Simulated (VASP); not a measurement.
# CoSi2: structure and properties in VASP, part 2 of 8

Wanted: the relaxed cell of CoSi2 and its properties. The start is a cell from a database of measured crystal structures.

VASP 6.6.1, plane waves and PAW; the level of theory is named at each step.

Still holding for the runs below: A U on the itinerant d states of such a compound is hard to justify; it moves the bands at the Fermi level.

So far. Step 2 (Magnetic order: ferromagnetic): The moments fall under 0.1 μB, and the mesh shows no gap.

**3. Magnetic order: antiferromagnetic, q = (0, 0, 1/2)**

This step: PBE, DFT+U (Co d 4 eV), spin-polarised from an antiferromagnetic start; plane waves and PAW (Co, Si) (VASP 6.6.1).

System of this step: CoSi2. Symmetry: Fm-3m, No. 225, cubic system. Conventional cell: a = 5.365 Å, b = 5.365 Å, c = 5.365 Å, α = 90.00°, β = 90.00°, γ = 90.00°. Nearest to Co lie 8 Si at 2.32 Å. Nearest to Si lie 4 Co at 2.32 Å. Farther neighbours are not listed.

Next, a pattern with opposite moments, which needs a doubled cell; q is given in the reciprocal vectors of the primitive cell.

INCAR

```
SYSTEM = CoSi2
PREC = Accurate
ENCUT = 400
EDIFF = 1E-06
NELM = 100
ISMEAR = 0
SIGMA = 0.05
LREAL = .FALSE.
ALGO = Normal
GGA = PE
NBANDS = 26
ISPIN = 2
MAGMOM = 2 -2 0 0 0 0
LDAU = .TRUE.
LDAUTYPE = 2
LDAUL = 2 -1
LDAUU = 4 0
LDAUJ = 0 0
LDAUPRINT = 1
LASPH = .TRUE.
LMAXMIX = 4
LORBIT = 11
LWAVE = .FALSE.
LCHARG = .FALSE.
KPAR = 8
ISIF = 2
```

POSCAR

```
CoSi2
1.0
    0.0000000000      2.6825000000      2.6825000000
    2.6825000000      0.0000000000      2.6825000000
    5.3650000000      5.3650000000      0.0000000000
Co Si
2 4
Direct
    0.0000000000      0.0000000000      0.0000000000
    0.0000000000      0.0000000000      0.5000000000
    0.2500000000      0.2500000000      0.1250000000
    0.2500000000      0.2500000000      0.6250000000
    0.7500000000      0.7500000000      0.3750000000
    0.7500000000      0.7500000000      0.8750000000
```

KPOINTS

```
Automatic mesh
0
Gamma
7 7 7
0 0 0
```

The projector-augmented-wave data sets are Co and Si (PBE family, release 64).

Run with:

```console
$ mpirun -np 8 vasp_std
```

What it wrote:

```text
[banner, memory and clock lines left out]
running    8 mpi-ranks, on    1 nodes
 distrk:  each k-point on    1 cores,    8 groups
 distr:  one band on    1 cores,    1 groups

 POSCAR found type information on POSCAR CoSi
 POSCAR found :  2 types and       6 ions
 [... a notice as in an earlier step ...]

 LDA part: xc-table for (Slater+PW92), standard interpolation
 POSCAR, INCAR and KPOINTS ok, starting setup
 FFT: planning ... GRIDC
 FFT: planning ... GRID_SOFT
 FFT: planning ... GRID
 WAVECAR not read
 entering main loop
       N       E                     dE             d eps       ncg     rms          rms(c)
DAV:   1     0.172068513267E+03    0.17207E+03   -0.11812E+04  4576   0.107E+03
DAV:   2    -0.205167934705E+02   -0.19259E+03   -0.18069E+03  4642   0.257E+02
DAV:   3    -0.322020652958E+02   -0.11685E+02   -0.11303E+02  5814   0.768E+01
DAV:   4    -0.325138631999E+02   -0.31180E+00   -0.30988E+00  5682   0.120E+01
DAV:   5    -0.325251714270E+02   -0.11308E-01   -0.11300E-01  6410   0.229E+00    0.197E+01
DAV:   6    -0.374310182053E+02   -0.49058E+01   -0.37319E+01  5548   0.106E+02    0.211E+01
DAV:   7    -0.314272180061E+02    0.60038E+01   -0.18921E+01  5602   0.906E+01    0.631E+00
DAV:   8    -0.316826621520E+02   -0.25544E+00   -0.26339E+00  7066   0.142E+01    0.344E+00
DAV:   9    -0.316214460764E+02    0.61216E-01   -0.34596E-01  6770   0.922E+00    0.126E+00
DAV:  10    -0.316293229811E+02   -0.78769E-02   -0.46899E-02  5654   0.219E+00    0.548E-01
DAV:  11    -0.316312024743E+02   -0.18795E-02   -0.68821E-03  7290   0.136E+00    0.332E-01
DAV:  12    -0.316325930255E+02   -0.13906E-02   -0.20839E-03  6644   0.709E-01    0.143E-01
DAV:  13    -0.316328742736E+02   -0.28125E-03   -0.37274E-04  7568   0.350E-01    0.499E-02
DAV:  14    -0.316329283991E+02   -0.54126E-04   -0.12389E-04  5950   0.932E-02    0.314E-02
DAV:  15    -0.316329598471E+02   -0.31448E-04   -0.39682E-05  6096   0.837E-02    0.154E-02
DAV:  16    -0.316329623253E+02   -0.24782E-05   -0.92885E-06  5442   0.282E-02    0.635E-03
DAV:  17    -0.316329626610E+02   -0.33568E-06   -0.29264E-07  2686   0.642E-03
   1 F= -.31632963E+02 E0= -.31631460E+02  d E =-.300453E-02  mag=    -0.0000
```

Elapsed: 59 s, on 8 MPI ranks of Intel Xeon Platinum 8259CL at 2.50GHz (Skylake/Cascade Lake), shared host; peak memory 2.4 GiB; 6.1 min of CPU time.

OUTCAR, selected parts (step 3):

```text
  LATTYP: Found a trigonal (rhomboedric) cell.
 ALAT       =     6.5707562350
 COS(alpha) =     0.8333333333

 Subroutine GETGRP returns: Found 12 space group operations
 (whereof 12 operations were pure point group operations)

The static configuration has the point symmetry D_3d.

 Found     44 irreducible k-points:

   k-points           NKPTS =     44   k-points in BZ     NKDIM =     44   number of bands    NBANDS=     26

   dimension x,y,z NGX =    28 NGY =   28 NGZ =   50
   dimension x,y,z NGXF=    56 NGYF=   56 NGZF=  100

   ENCUT  =  400.0 eV  29.40 Ry    5.42 a.u.   6.19  6.19 12.37*2*pi/ulx,y,z

   NELECT =      34.0000    total number of electrons

atom =   1  type =  1  l = 2

 onsite density matrix

spin component  1

  0.7397  0.0004 -0.0001  0.0004  0.0000
  0.0004  0.7397 -0.0000 -0.0004  0.0001
 -0.0001 -0.0000  0.8441 -0.0000 -0.0000
  0.0004 -0.0004 -0.0000  0.7397 -0.0001
  0.0000  0.0001 -0.0000 -0.0001  0.8441

spin component  2

  0.7397  0.0005 -0.0001  0.0005  0.0000
  0.0005  0.7397 -0.0000 -0.0005  0.0001
 -0.0001 -0.0000  0.8440 -0.0000 -0.0000
  0.0005 -0.0005 -0.0000  0.7397 -0.0001
  0.0000  0.0001 -0.0000 -0.0001  0.8440

 occupancies and eigenvectors

  o =  0.7388  v =  0.0000  0.0000  0.0000  0.0000  0.0000 -0.5774  0.5774  0.0000  0.5774 -0.0000      0.0000  0.0000  0.0000  0.0000  0.0000  0.0000  0.0000  0.0000  0.0000  0.0000
  o =  0.7388  v = -0.5774  0.5774 -0.0000  0.5774 -0.0000  0.0000  0.0000  0.0000  0.0000  0.0000      0.0000  0.0000  0.0000  0.0000  0.0000  0.0000  0.0000  0.0000  0.0000  0.0000
  o =  0.7401  v =  0.7783  0.6028  0.0007  0.1755 -0.0002  0.0000  0.0000  0.0000  0.0000  0.0000      0.0000  0.0000  0.0000  0.0000  0.0000  0.0000  0.0000  0.0000  0.0000  0.0000
  o =  0.7401  v =  0.2467 -0.5507  0.0002  0.7974  0.0007  0.0000  0.0000  0.0000  0.0000  0.0000      0.0000  0.0000  0.0000  0.0000  0.0000  0.0000  0.0000  0.0000  0.0000  0.0000
  o =  0.7402  v =  0.0000  0.0000  0.0000  0.0000  0.0000  0.3179  0.8103  0.0003 -0.4924 -0.0006      0.0000  0.0000  0.0000  0.0000  0.0000  0.0000  0.0000  0.0000  0.0000  0.0000
  o =  0.7402  v =  0.0000  0.0000  0.0000  0.0000  0.0000  0.7521  0.1007  0.0006  0.6513  0.0003      0.0000  0.0000  0.0000  0.0000  0.0000  0.0000  0.0000  0.0000  0.0000  0.0000
  o =  0.8440  v =  0.0000  0.0000  0.0000  0.0000  0.0000  0.0006  0.0003 -1.0000  0.0003  0.0000      0.0000  0.0000  0.0000  0.0000  0.0000  0.0000  0.0000  0.0000  0.0000  0.0000
  o =  0.8440  v =  0.0000  0.0000  0.0000  0.0000  0.0000  0.0000  0.0005  0.0000 -0.0005  1.0000      0.0000  0.0000  0.0000  0.0000  0.0000  0.0000  0.0000  0.0000  0.0000  0.0000
  o =  0.8441  v =  0.0006  0.0003 -1.0000  0.0003  0.0000  0.0000  0.0000  0.0000  0.0000  0.0000      0.0000  0.0000  0.0000  0.0000  0.0000  0.0000  0.0000  0.0000  0.0000  0.0000
  o =  0.8441  v =  0.0000  0.0005  0.0000 -0.0005  1.0000  0.0000  0.0000  0.0000  0.0000  0.0000      0.0000  0.0000  0.0000  0.0000  0.0000  0.0000  0.0000  0.0000  0.0000  0.0000

atom =   2  type =  1  l = 2

 onsite density matrix

spin component  1

  0.7397  0.0005 -0.0001  0.0005 -0.0000
  0.0005  0.7397 -0.0000 -0.0005  0.0001
 -0.0001 -0.0000  0.8440 -0.0000 -0.0000
  0.0005 -0.0005 -0.0000  0.7397 -0.0001
 -0.0000  0.0001 -0.0000 -0.0001  0.8440

spin component  2

  0.7397  0.0004 -0.0001  0.0004 -0.0000
  0.0004  0.7397 -0.0000 -0.0004  0.0001
 -0.0001 -0.0000  0.8441 -0.0000 -0.0000
  0.0004 -0.0004 -0.0000  0.7397 -0.0001
 -0.0000  0.0001 -0.0000 -0.0001  0.8441

 occupancies and eigenvectors

  o =  0.7388  v = -0.5774  0.5774 -0.0000  0.5774  0.0000  0.0000  0.0000  0.0000  0.0000  0.0000      0.0000  0.0000  0.0000  0.0000  0.0000  0.0000  0.0000  0.0000  0.0000  0.0000
  o =  0.7388  v =  0.0000  0.0000  0.0000  0.0000  0.0000 -0.5774  0.5774 -0.0000  0.5774  0.0000      0.0000  0.0000  0.0000  0.0000  0.0000  0.0000  0.0000  0.0000  0.0000  0.0000
  o =  0.7401  v =  0.0000  0.0000  0.0000  0.0000  0.0000 -0.0943  0.6552 -0.0001 -0.7495 -0.0007      0.0000  0.0000  0.0000  0.0000  0.0000  0.0000  0.0000  0.0000  0.0000  0.0000
  o =  0.7401  v =  0.0000  0.0000  0.0000  0.0000  0.0000  0.8110  0.4872  0.0007  0.3238 -0.0001      0.0000  0.0000  0.0000  0.0000  0.0000  0.0000  0.0000  0.0000  0.0000  0.0000
  o =  0.7402  v =  0.7704  0.6194  0.0007  0.1510 -0.0002  0.0000  0.0000  0.0000  0.0000  0.0000      0.0000  0.0000  0.0000  0.0000  0.0000  0.0000  0.0000  0.0000  0.0000  0.0000
  o =  0.7402  v = -0.2705  0.5319 -0.0002 -0.8024 -0.0007  0.0000  0.0000  0.0000  0.0000  0.0000      0.0000  0.0000  0.0000  0.0000  0.0000  0.0000  0.0000  0.0000  0.0000  0.0000
  o =  0.8440  v =  0.0006  0.0003 -1.0000  0.0003 -0.0000  0.0000  0.0000  0.0000  0.0000  0.0000      0.0000  0.0000  0.0000  0.0000  0.0000  0.0000  0.0000  0.0000  0.0000  0.0000
  o =  0.8440  v =  0.0000  0.0005 -0.0000 -0.0005  1.0000  0.0000  0.0000  0.0000  0.0000  0.0000      0.0000  0.0000  0.0000  0.0000  0.0000  0.0000  0.0000  0.0000  0.0000  0.0000
  o =  0.8441  v =  0.0000  0.0000  0.0000  0.0000  0.0000  0.0006  0.0003 -1.0000  0.0003 -0.0000      0.0000  0.0000  0.0000  0.0000  0.0000  0.0000  0.0000  0.0000  0.0000  0.0000
  o =  0.8441  v =  0.0000  0.0000  0.0000  0.0000  0.0000  0.0000  0.0005 -0.0000 -0.0005  1.0000      0.0000  0.0000  0.0000  0.0000  0.0000  0.0000  0.0000  0.0000  0.0000  0.0000

 E-fermi :   9.8990

 spin component 1
 k-point     1 :       0.0000    0.0000    0.0000
  band No.  band energies     occupation
    ...
     11       7.6636      1.00000
     12       7.9003      1.00000
     13       7.9003      1.00000
     14       9.5570      1.00000
     15       9.5570      1.00000
     16      10.6509      0.00000
     17      12.6237      0.00000
     18      13.1927      0.00000
     19      13.1927      0.00000
     20      13.2668      0.00000
    ...

 k-point     2 :       0.1429    0.0000    0.0000
  band No.  band energies     occupation
    ...
     11       7.4482      1.00000
     12       7.8140      1.00000
     13       7.8943      1.00000
     14       9.1590      1.00000
     15       9.2028      1.00000
     16      10.3728      0.00000
     17      11.6606      0.00000
     18      12.0270      0.00000
     19      12.1289      0.00000
     20      12.1318      0.00000
    ...

 k-point     3 :       0.2857    0.0000    0.0000
  band No.  band energies     occupation
    ...
     12       7.7976      1.00000
     13       7.8817      1.00000
     14       8.4910      1.00000
     15       8.6662      1.00000
     16       8.7447      1.00000
     17      10.8541      0.00000
     18      10.8587      0.00000
     19      11.7344      0.00000
     20      12.3550      0.00000
     21      13.5737      0.00000
    ...

 k-point     4 :       0.4286    0.0000    0.0000
  band No.  band energies     occupation
    ...
     14       7.8302      1.00000
     15       7.9973      1.00000
     16       8.0849      1.00000
     17       9.7606      0.99996
     18       9.7662      0.99991
     19      11.4595      0.00000
     20      12.6170      0.00000
     21      12.8975      0.00000
     22      13.2269      0.00000
     23      13.2310      0.00000
    ...

  Total       -2.5761712     -2.5761712     -2.5761712     -0.0293887      0.0293887      0.0293887
  in kB      -53.4571896    -53.4571896    -53.4571896     -0.6098336      0.6098336      0.6098336
  external PRESSURE =     -53.4571896 kB  Pullay stress =       0.0000000 kB

  energy-cutoff  :      400.00
  volume of cell :       77.21
      direct lattice vectors                 reciprocal lattice vectors
     0.000000000  2.682500000  2.682500000    -0.186393290  0.186393290  0.186393290
     2.682500000  0.000000000  2.682500000     0.186393290 -0.186393290  0.186393290
     5.365000000  5.365000000  0.000000000     0.093196645  0.093196645 -0.093196645

 POSITION                                       TOTAL-FORCE (eV/Angst)
 -----------------------------------------------------------------------------------
      0.00000      0.00000      0.00000         0.000000     -0.000000     -0.000000
      2.68250      2.68250      0.00000         0.000000     -0.000000     -0.000000
      1.34125      1.34125      1.34125        -0.023648     -0.023648      0.023648
      4.02375      4.02375      1.34125        -0.023648     -0.023648      0.023648
      4.02375      4.02375      4.02375         0.023648      0.023648     -0.023648
      6.70625      6.70625      4.02375         0.023648      0.023648     -0.023648
 -----------------------------------------------------------------------------------
    total drift:                               -0.000000      0.000000      0.000000

  FREE ENERGIE OF THE ION-ELECTRON SYSTEM (eV)
  ---------------------------------------------------
  free  energy   TOTEN  =       -31.6329626610 eV

  energy  without entropy=      -31.6299581344  energy(sigma->0) =      -31.63146040

 total charge
# of ion       s       p       d       tot
------------------------------------------
    1        0.522   0.688   7.771   8.980
    2        0.522   0.688   7.771   8.980
    3        0.716   0.864   0.000   1.580
    4        0.716   0.864   0.000   1.580
    5        0.716   0.864   0.000   1.580
    6        0.716   0.864   0.000   1.580
--------------------------------------------------
tot          3.907   4.831  15.542  24.280

 magnetization (x)
# of ion       s       p       d       tot
------------------------------------------
    1        0.000   0.000   0.000   0.000
    2       -0.000  -0.000  -0.000  -0.000
    3       -0.000   0.000   0.000   0.000
    4        0.000  -0.000   0.000  -0.000
    5        0.000  -0.000   0.000  -0.000
    6       -0.000   0.000   0.000   0.000
--------------------------------------------------
tot          0.000   0.000   0.000   0.000

[... 6 further parts left out ...]
```

This step gave:

| Quantity | Value |
| --- | --- |
| SCF cycles | 17 |
| electrons | 34 |
| bands | 26 |
| irreducible k-points | 44 |
| symmetry operations | 12 |
| free energy (TOTEN) | -31.63 eV |
| energy at zero smearing | -31.63 eV |
| Fermi energy | 9.899 eV |
| pressure | -5.346 GPa |

The spin moment in the PAW sphere vanishes on all atoms.

The energy lies -0.4 meV an atom from the first pattern, a difference of sampling, since both runs hold the same state. The moments fall under 0.1 μB, and the mesh shows no gap.

(Part 2 of 8 ends here.)

[Lines on the potential files, build, host, timing and source positions are cut from VASP's logs without a mark.]

[Logs are printed without paths, hosts, clocks, repeated set-up lines and the standing remarks that a program may print on its own settings, such as how far it seeks lower states.]

[Hosts, paths, dates, database ids (printed as entryN), source tags and the programs' standing remarks are cut or masked in the printed files.]

[A measured line is paired with the nearest computed mode of its activity, which favours agreement.]

[In band tables of VASP the shares of atoms and orbitals are scaled to a sum of 1 inside the atoms' spheres.]
